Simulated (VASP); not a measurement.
A convergence study with VASP on BeSe (zinc blende): one setting is varied, all else stays as given below, so the limit is that of these other settings.

```
BeSe
1.0
    0.00000     2.57000     2.57000
    2.57000     0.00000     2.57000
    2.57000     2.57000     0.00000
Be Se
1 1
Cartesian
  0.00000   0.00000   0.00000
  1.28500   1.28500   1.28500
```

Level of theory: PBE GGA, VASP's PBE PAW potentials (set 64) (plane waves; VASP 6.6.1). The tightest run used: 550 eV cut-off, 18×18×18 Γ-centred mesh, tetrahedra with Blöchl corrections, potentials Be Se.

Gaps are read on the run's mesh, which can miss a band edge.

**Question.** The settings run are 3×3×3 mesh; 4×4×4 mesh; 5×5×5 mesh; 6×6×6 mesh; 7×7×7 mesh; 8×8×8 mesh; 9×9×9 mesh; 10×10×10 mesh; 11×11×11 mesh; 12×12×12 mesh; 13×13×13 mesh; 14×14×14 mesh; 15×15×15 mesh; 16×16×16 mesh; 17×17×17 mesh; 18×18×18 mesh. From which on does the stress (every component) stay within 0.5 GPa of the tightest run?

**Answer.** From 5×5×5 mesh on: it is off by 0.14 there and by no more than 0.5 in any finer run, while 4×4×4 mesh is off by 0.51.
```csv
setting,E (eV/atom),pressure (GPa),gap on the mesh (eV),irreducible k-points,difference judged (GPa)
3×3×3 mesh,-4.2822,3.89,3.184,4,1.97
4×4×4 mesh,-4.3950,2.43,2.603,8,0.51
5×5×5 mesh,-4.4193,2.07,2.856,10,0.14
6×6×6 mesh,-4.4252,1.96,2.615,16,0.04
7×7×7 mesh,-4.4267,1.93,2.744,20,0.01
8×8×8 mesh,-4.4272,1.93,2.616,29,0.00
9×9×9 mesh,-4.4273,1.92,2.695,35,0.00
10×10×10 mesh,-4.4273,1.92,2.616,47,0.00
11×11×11 mesh,-4.4273,1.92,2.669,56,0.00
12×12×12 mesh,-4.4273,1.92,2.617,72,0.00
13×13×13 mesh,-4.4273,1.92,2.654,84,0.00
14×14×14 mesh,-4.4273,1.92,2.617,104,0.00
15×15×15 mesh,-4.4273,1.92,2.645,120,0.00
16×16×16 mesh,-4.4273,1.92,2.617,145,0.00
17×17×17 mesh,-4.4273,1.92,2.639,165,0.00
18×18×18 mesh,-4.4273,1.92,2.617,195,0.00
```

The compound is BeSe in the zinc blende structure. The cell was not relaxed at this level.
